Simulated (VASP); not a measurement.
```xyz
5
Lattice="5.2384 0.0000 0.0000 0.0000 5.2384 0.0000 0.0000 0.0000 5.2384" Properties=species:S:1:pos:R:3 pbc="T T T"
Cs     0.0000     0.0000     0.0000
Pb     2.6192     2.6192     2.6192
Br     2.6192     0.0000     2.6192
Br     0.0000     2.6192     2.6192
Br     2.6192     2.6192     0.0000
```

Computed with PBE GGA, VASP's PBE PAW potentials (set 64) (plane waves; VASP). Numerical set-up: 500 eV cut-off, 6×6×6 Γ-centred mesh, first-order Methfessel-Paxton smearing of 0.10 eV, potentials Cs_sv Pb_d Br.

Task: The starting cell is already compressed, with a computed pressure of 19.6 GPa. The ions, cell shape and volume at an external pressure of 20.0 GPa are relaxed. Which structure does the run end with?

Result: 
```xyz
5
Lattice="5.2305 0.0000 0.0000 0.0000 5.2305 0.0000 0.0000 0.0000 5.2305" Properties=species:S:1:pos:R:3 pbc="T T T"
Cs     0.0000     0.0000     0.0000
Pb     2.6153     2.6153     2.6153
Br     2.6153     0.0000     2.6153
Br     0.0000     2.6153     2.6153
Br     2.6153     2.6153     0.0000
```
Space group Pm-3m (221), at a tolerance of 0.03 Å.

Task: How do energy and volume change from the first to the last step?

Result: The energy (σ→0) changes by +16.0 meV/atom and the volume by -0.4 %, in 3 ionic steps.

The compound is CsPbBr3 in the cubic perovskite structure, the ideal cubic form; the compound distorts at low or room temperature. This run only makes the last small adjustment to an external pressure of 20 GPa, so its changes in energy and volume aren't the response to the full pressure. Symmetry was kept, so distortions that lower it aren't found.
